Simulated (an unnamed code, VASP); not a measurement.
# ZrSnSe2S2 (1T-SnSSe under 1T-ZrSSe, AC): VASP beside the unnamed code, part 2 of 2

Wanted: the spread between two codes on one cell, functional and k mesh. Of the first pair: The structure shown is the start of the unnamed-code relaxation below; VASP solves that cell, so the two are compared at the walk's first step.

VASP 6.6.1 and the unnamed code.

So far: Set-up; the unnamed code: relaxation, PBE with D3(BJ); VASP: single point, PBE with D3(BJ), start cell, pair 1.

## 3. VASP: single point, PBE with D3(BJ), start cell, pair 1 (continued)

Level of this step: PBE with D3(BJ); plane waves and PAW (Se, Sn_d, S, Zr_sv) (VASP).

Numbers of over 12 decimals in the logs are rounded to 6 here.

From OUTCAR (step 3):

```text
ion  position               nearest neighbor table
   1  0.667  0.333  0.412-   3 2.46   3 2.46   3 2.46
   2  0.333  0.667  0.519-   6 2.81   6 2.81   6 2.81
   3  0.000  0.000  0.436-   4 2.35   4 2.35   4 2.35   1 2.46   1 2.46   1 2.46
   4  0.333  0.667  0.455-   3 2.35   3 2.35   3 2.35
   5  0.000  0.000  0.588-   6 2.66   6 2.66   6 2.66
   6  0.667  0.333  0.556-   5 2.66   5 2.66   5 2.66   2 2.81   2 2.81   2 2.81

  LATTYP: Found a hexagonal cell.
 ALAT       =     3.7625000000
 C/A-ratio  =    12.7043532226

 Subroutine GETGRP returns: Found  6 space group operations
 (whereof  6 operations were pure point group operations)

The static configuration has the point symmetry C_3v.

 Found     19 irreducible k-points:

   k-points           NKPTS =     19   k-points in BZ     NKDIM =     19   number of bands    NBANDS=     31

   dimension x,y,z NGX =    28 NGY =   28 NGZ =  320
   dimension x,y,z NGXF=    56 NGYF=   56 NGZF=  640

   ENCUT  =  400.0 eV  29.40 Ry    5.42 a.u.   6.14  6.14 77.95*2*pi/ulx,y,z

   NELECT =      50.0000    total number of electrons

 k-points in reciprocal lattice and weights: Automatic mesh
   0.00000000  0.00000000  0.00000000       0.007
   0.08333333  0.00000000  0.00000000       0.042
   0.16666667 -0.00000000  0.00000000       0.042
   0.25000000 -0.00000000  0.00000000       0.042
   0.33333333  0.00000000  0.00000000       0.042
   0.41666667 -0.00000000  0.00000000       0.042
   0.50000000 -0.00000000  0.00000000       0.021
   0.08333333  0.08333333  0.00000000       0.042
   0.16666667  0.08333333  0.00000000       0.083
[...]
0.33333333  0.25000000  0.00000000       0.083
   0.33333333  0.33333333  0.00000000       0.014

 dipolmoment           0.000000      0.000000      0.039852 electrons x Angstroem

 average (electrostatic) potential at core
       1 -61.1079       2 -60.4617       3-110.6328       4 -94.7400       5 -93.8655
       6 -87.6584

 E-fermi :  -2.8412

 k-point     1 :       0.0000    0.0000    0.0000
  band No.  band energies     occupation
    ...
     21      -5.1588      2.00000
     22      -5.0335      2.00000
     23      -3.7785      2.00000
     24      -3.0532      1.97157
     25      -3.0532      1.97157
     26      -2.2747      0.00002
     27      -1.7809      0.00000
     28      -1.7809      0.00000
     29      -1.4550      0.00000
     30      -0.4318      0.00000
    ...

 k-point     2 :       0.0833    0.0000    0.0000
  band No.  band energies     occupation
    ...
     21      -4.8804      2.00000
     22      -4.6552      2.00000
     23      -3.5961      2.00000
     24      -3.5029      2.00000
     25      -3.2464      1.99940
     26      -1.8174      0.00000
     27      -1.7603      0.00000
     28      -1.5659      0.00000
     29      -1.2675      0.00000
     30      -0.2857      0.00000
    ...

 k-point     3 :       0.1667   -0.0000    0.0000
  band No.  band energies     occupation
    ...
     21      -4.5345      2.00000
     22      -4.4980      2.00000
     23      -4.3559      2.00000
     24      -3.5777      2.00000
     25      -3.3116      1.99984
     26      -1.9143      0.00000
     27      -1.2484      0.00000
     28      -1.1749      0.00000
     29      -0.9241      0.00000
     30      -0.1311      0.00000
    ...

 Edisp (eV)   -1.84299

  Total      11.63127    11.63127     7.74568     0.00000     0.00000     0.00000
  in kB      31.79983    31.79984    21.17664     0.00000     0.00000     0.00000
  external pressure =       28.26 kB  Pullay stress =        0.00 kB

  energy-cutoff  :      400.00
  volume of cell :      586.02
      direct lattice vectors                 reciprocal lattice vectors
     3.762500000  0.000000000  0.000000000     0.265780731  0.153448557  0.000000000
    -1.881250000  3.258421000  0.000000000     0.000000000  0.306897114  0.000000000
     0.000000000  0.000000000 47.800129000     0.000000000  0.000000000  0.020920446

 POSITION                                       TOTAL-FORCE (eV/Angst)
 -----------------------------------------------------------------------------------
      1.88125      1.08614     19.70000         0.000000      0.000000     -5.362941
     -0.00000      2.17228     24.79787        -0.000000     -0.000000      1.895629
      0.00000      0.00000     20.85344        -0.000000     -0.000000      0.102795
     -0.00000      2.17228     21.74787        -0.000000     -0.000000      4.744650
      0.00000      0.00000     28.10013        -0.000000      0.000000     -1.442717
      1.88125      1.08614     26.57255        -0.000000      0.000000      0.062585
 -----------------------------------------------------------------------------------
    total drift:                               -0.000000     -0.000001      0.001307

  FREE ENERGIE OF THE ION-ELECTRON SYSTEM (eV)
  ---------------------------------------------------
  free  energy   TOTEN  =       -31.5264561096 eV

  energy  without entropy=      -31.5261760519  energy(sigma->0) =      -31.52631608

 vacuum level on the upper side and lower side of the slab         2.916         2.328

 total charge
# of ion       s       p       d       tot
------------------------------------------
    1        1.479   2.518   0.055   4.051
    2        1.474   2.336   0.025   3.836
    3        1.037   1.349  10.311  12.698
    4        1.362   2.505   0.000   3.867
    5        1.346   2.358   0.000   3.704
    6        2.158   5.996   1.365   9.518
--------------------------------------------------
tot          8.856  17.062  11.756  37.675

[... 3 further parts left out ...]
```

## 4. Side by side

Known differences besides the potentials themselves: the unnamed code cuts the interaction across the vacuum, VASP repeats the sheet with a dipole correction (LDIPOL); the data sets hold 70 valence electrons in the unnamed code (on its default PAW (the set named soft_2) files) and 50 in VASP; the cutoff is 420 eV in the unnamed code and 400 eV in VASP. Total energies have different zeros and are not compared.

Forces (eV/Å; atoms numbered as in POSCAR):

| atom | unnamed code x, y, z | VASP x, y, z |
| --- | --- | --- |
| Se1 | 0.000, 0.000, -5.345 | 0.000, 0.000, -5.363 |
| Se2 | 0.000, 0.000, 1.907 | 0.000, 0.000, 1.896 |
| Sn3 | 0.000, 0.000, 0.078 | 0.000, 0.000, 0.103 |
| S4 | 0.000, 0.000, 4.752 | 0.000, 0.000, 4.745 |
| S5 | 0.000, 0.000, -1.451 | 0.000, 0.000, -1.443 |
| Zr6 | 0.000, 0.000, 0.059 | 0.000, 0.000, 0.063 |

The forces differ by 8.2 meV/Å r.m.s., which is 0.5 % of the r.m.s. force of 1.779 eV/Å (both taken over all components). Where the cell holds vacuum, a pressure given here is an average over it and none of the material.

## 5. The unnamed code: relaxation, PBE with D3(BJ)

This run makes the geometry at which the two programs are then compared.

The structure compared here is the end of the unnamed-code relaxation.

This is the run of step 2 again, met here at its other cell.

## 6. VASP: single point, PBE with D3(BJ), relaxed cell, pair 2

The same cell, functional, mesh and smearing now go to VASP, with its own data sets.

The input, INCAR:

```
SYSTEM = ZrSnSe2S2
PREC = Accurate
ENCUT = 400
EDIFF = 1E-06
NELM = 120
ISMEAR = -1
SIGMA = 0.05
LREAL = .FALSE.
ALGO = Normal
GGA = PE
IVDW = 12
NBANDS = 31
LASPH = .TRUE.
LORBIT = 11
LWAVE = .FALSE.
LCHARG = .FALSE.
ISIF = 2
LDIPOL = .TRUE.
IDIPOL = 3
DIPOL = 0.5 0.5 0.494
LVHAR = .TRUE.
GGA_COMPAT = .FALSE.
EFERMI = MIDGAP
NELMDL = -8
KPAR = 2
```

The input, POSCAR:

```
ZrSnSe2S2
1.0
    3.7195444886      0.0000000000      0.0000000000
   -1.8597722443      3.2212200177      0.0000000000
    0.0000000000      0.0000000000     47.8001287997
Se Sn S Zr
2 1 2 1
Direct
    0.6666666667      0.3333333333      0.3919800912
    0.3333333333      0.6666666667      0.5311532459
    0.0000000000      0.0000000000      0.4260663187
    0.3333333333      0.6666666667      0.4568422286
    0.0000000000      0.0000000000      0.5945105122
    0.6666666667      0.3333333333      0.5653782394
```

The input, KPOINTS:

```
Automatic mesh
0
Gamma
12 12 1
0 0 0
```

Potentials, in the order of the species: Se, Sn_d, S and Zr_sv (PBE family, release 64).

Started as:

```bash
> mpirun -np 2 vasp_std
```

Log:

```text
[... set-up lines as in an earlier step ...]
 entering main loop
       N       E                     dE             d eps       ncg     rms          rms(c)
DAV:   1     0.398788916165E+03    0.39879E+03   -0.18391E+04  1466   0.103E+03
DAV:   2     0.189793255103E+02   -0.37981E+03   -0.37195E+03  1635   0.265E+02
DAV:   3    -0.316082589880E+02   -0.50588E+02   -0.50207E+02  1565   0.108E+02
DAV:   4    -0.350759728679E+02   -0.34677E+01   -0.34566E+01  2069   0.260E+01
[...]
DAV:  26    -0.329638354541E+02   -0.39514E-05   -0.53778E-08   904   0.100E-03    0.311E-04
DAV:  27    -0.329638406739E+02   -0.52198E-05   -0.15642E-07   935   0.102E-03    0.227E-04
DAV:  28    -0.329638413082E+02   -0.63425E-06   -0.17113E-08   883   0.514E-04
   1 F= -.34670621E+02 E0= -.34670482E+02  d E =-.277608E-03
```

Parts of OUTCAR (step 6):

```text
 Edisp (eV)   -1.70678

  Total      -0.04231    -0.04231     0.00088     0.00000    -0.00000    -0.00000
  in kB      -0.11836    -0.11836     0.00246     0.00000    -0.00000    -0.00000
  external pressure =       -0.08 kB  Pullay stress =        0.00 kB

 POSITION                                       TOTAL-FORCE (eV/Angst)
 -----------------------------------------------------------------------------------
      1.85977      1.07374     18.73670         0.000000     -0.000000     -0.014596
     -0.00000      2.14748     25.38919         0.000000      0.000000     -0.014961
      0.00000      0.00000     20.36602         0.000000     -0.000000      0.010826
     -0.00000      2.14748     21.83712        -0.000000      0.000000      0.001970
      0.00000      0.00000     28.41768        -0.000000      0.000000      0.012171
      1.85977      1.07374     27.02515        -0.000000     -0.000000      0.004589
 -----------------------------------------------------------------------------------
    total drift:                               -0.000001     -0.000001     -0.001793

  FREE ENERGIE OF THE ION-ELECTRON SYSTEM (eV)
  ---------------------------------------------------
  free  energy   TOTEN  =       -34.6706207762 eV

  energy  without entropy=      -34.6703431678  energy(sigma->0) =      -34.67048197

[... 1 part as in an earlier step ...]

[... 2 further parts left out ...]
[key lines of the parts left out:]
E-fermi :  -2.8144
```

## 7. Differences

What differs besides the data sets and the points named for the pairs above, as far as they apply: the data sets hold 70 valence electrons in the unnamed code (on its default PAW (the set named soft_2) files) and 50 in VASP. Total energies have different zeros and are not compared.

Both answers:

| quantity | unnamed code | VASP | difference |
| --- | --- | --- | --- |
| gap on the k mesh (eV) | 0.416 | 0.429 | -0.013 |

The largest component of a force difference here is 17 meV/Å. A gap on the mesh is an upper bound, since the band edges may lie between its points. Where the cell holds vacuum, a pressure given here is an average over it and none of the material.

## 8. Results

| Property | Result |
| --- | --- |
| r.m.s. force difference (single point, PBE with D3(BJ), start cell, pair 1) | 0.46 % of the r.m.s. force |
| difference in gap on the k mesh (single point, PBE with D3(BJ), relaxed cell, pair 2) | -0.013 eV |
| r.m.s. force difference (single point, PBE with D3(BJ), relaxed cell, pair 2) | 6.5 meV/Å |

In words: The r.m.s. force difference is 6.5 meV/Å (single point, PBE with D3(BJ), relaxed cell, pair 2), within the 12 meV/Å picked in this series as the mark of a large difference. The data sets hold unlike numbers of valence electrons (70 in the unnamed code and 50 in VASP), so part of the differences may come from the potentials. Such differences can come from data sets, numerical settings and the points named under the comparisons, not from the functional's error against experiment.

[Lines on the potential files, build, host, timing and source positions are cut from VASP's logs without a mark.]

[Logs are printed without paths, hosts, clocks, repeated set-up lines and the standing remarks that a program may print on its own settings, such as how far it seeks lower states.]

[Hosts, paths, dates, database ids (printed as entryN), source tags and the programs' standing remarks are cut or masked in the printed files.]

[VASP runs that did not converge can be left out without a line of their own.]
